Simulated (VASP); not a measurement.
Computed with TPSS meta-GGA, VASP's PBE PAW potentials (set 64) (plane waves; VASP).

VASP input:

INCAR:
```
ALGO = Normal
EDIFF = 1E-7
EDIFFG = -0.01
ENCUT = 520
IBRION = 2
ISIF = 4
ISMEAR = 0
LASPH = .TRUE.
LCHARG = .FALSE.
LMAXMIX = 4
LMIXTAU = .TRUE.
LREAL = .FALSE.
LWAVE = .FALSE.
METAGGA = TPSS
NELM = 100
NSW = 30
PREC = Accurate
SIGMA = 0.05
SYSTEM = ZrS2
```

### KPOINTS
```
Automatic mesh
0
Gamma
7 7 3
0 0 0
```

**POSCAR**
```
ZrS2
1
    1.8605402201    -3.2225502136     0.0000000000
    1.8605402201     3.2225502136     0.0000000000
    0.0000000000     0.0000000000     7.1051636043
Zr S
1 2
Direct
  0.0000000000   0.0000000000   1.0000000000
  0.3333330000   0.6666670000   0.2061344770
  0.6666670000   0.3333330000   0.7938655230
```

POTCAR, in this order: Zr_sv S (PBE.64 set). Program: vasp_std.

Without a dispersion term in the relaxation, distances and binding between the weakly bound layers, chains or molecules are unreliable, and so is what depends on them.

**Question.** Predict the energy per atom (σ→0).

**Answer.** 
The energy per atom (σ→0) is -13513 meV/atom.

File OSZICAR:
```
...
       N       E                     dE             d eps       ncg     rms          rms(c)
DAV:   1    -0.405402566187E+02   -0.17395E-04   -0.38919E-03   640   0.375E-01    0.521E-02
DAV:   2    -0.405402609922E+02   -0.43735E-05   -0.17706E-04   680   0.899E-02    0.217E-02
DAV:   3    -0.405402610991E+02   -0.10684E-06   -0.91198E-06   952   0.201E-02    0.141E-02
DAV:   4    -0.405402595652E+02    0.15338E-05   -0.59577E-06   744   0.158E-02    0.364E-03
DAV:   5    -0.405402598881E+02   -0.32282E-06   -0.49346E-07   680   0.628E-03    0.135E-03
DAV:   6    -0.405402598318E+02    0.56222E-07   -0.31526E-07   648   0.402E-03
   7 F= -.40540260E+02 E0= -.40540260E+02  d E =-.205458E-04
```

The compound is ZrS2 in the 1T layered structure. This cell is one point of a volume scan, at 1.03 of the reference volume. Symmetry was kept, so distortions that lower it aren't found.
